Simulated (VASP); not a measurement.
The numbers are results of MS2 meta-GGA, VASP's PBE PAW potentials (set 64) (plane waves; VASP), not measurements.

The input files of a VASP run:

File POSCAR:
```
Mg2Ge
1
    0.0000000000     3.1746179981     3.1746179981
    3.1746179981     0.0000000000     3.1746179981
    3.1746179981     3.1746179981     0.0000000000
Mg Ge
2 1
Direct
  0.2500000000   0.2500000000   0.2500000000
  0.7500000000   0.7500000000   0.7500000000
  0.0000000000   0.0000000000   1.0000000000
```

KPOINTS:
```
Automatic mesh
0
Gamma
8 8 8
0 0 0
```

### INCAR
```
ISMEAR = 1   # Methfessel-Paxton
LREAL = .FALSE.
EDIFF = 1E-6
LMAXMIX = 4   # l cut-off of mixed one-centre charges
LMIXTAU = .TRUE.
ENCUT = 520
ALGO = Normal
LCHARG = .FALSE.
ISIF = 3   # ions, shape and volume
PREC = Accurate
SYSTEM = Mg2Ge
IBRION = 2   # conjugate gradients
NSW = 60   # most ionic steps
EDIFFG = -0.02   # ionic stop
SIGMA = 0.1
LASPH = .TRUE.
METAGGA = MS2
NELM = 100   # most electronic steps
LWAVE = .FALSE.
```

POTCAR, in this order: Mg Ge_d (PBE.64 set). Program: vasp_std.

Problem. Predict the energy per atom (σ→0), band gap (on the k-mesh).

Solution. 
```yaml
energy per atom (σ→0): -5.570 eV/atom
band gap (on the k-mesh): 0.26 eV
```

File OSZICAR:
```
...
DAV:  15    -0.167099416842E+02   -0.66091E-03   -0.27741E-04   824   0.162E-01    0.238E-02
DAV:  16    -0.167101797152E+02   -0.23803E-03   -0.43162E-05   849   0.734E-02    0.210E-02
DAV:  17    -0.167109909214E+02   -0.81121E-03   -0.17471E-03   754   0.431E-01    0.573E-03
DAV:  18    -0.167109800355E+02    0.10886E-04   -0.61002E-05   904   0.667E-02    0.569E-03
DAV:  19    -0.167110115837E+02   -0.31548E-04   -0.87135E-06   754   0.410E-02    0.210E-03
DAV:  20    -0.167110166096E+02   -0.50259E-05   -0.54380E-07   572   0.879E-03    0.171E-03
DAV:  21    -0.167110160729E+02    0.53676E-06   -0.52595E-07   487   0.105E-02
   1 F= -.16711016E+02 E0= -.16711073E+02  d E =-.167110E+02
```

The compound is Mg2Ge in the antifluorite structure. It was relaxed first. The start is the result of an earlier pass.
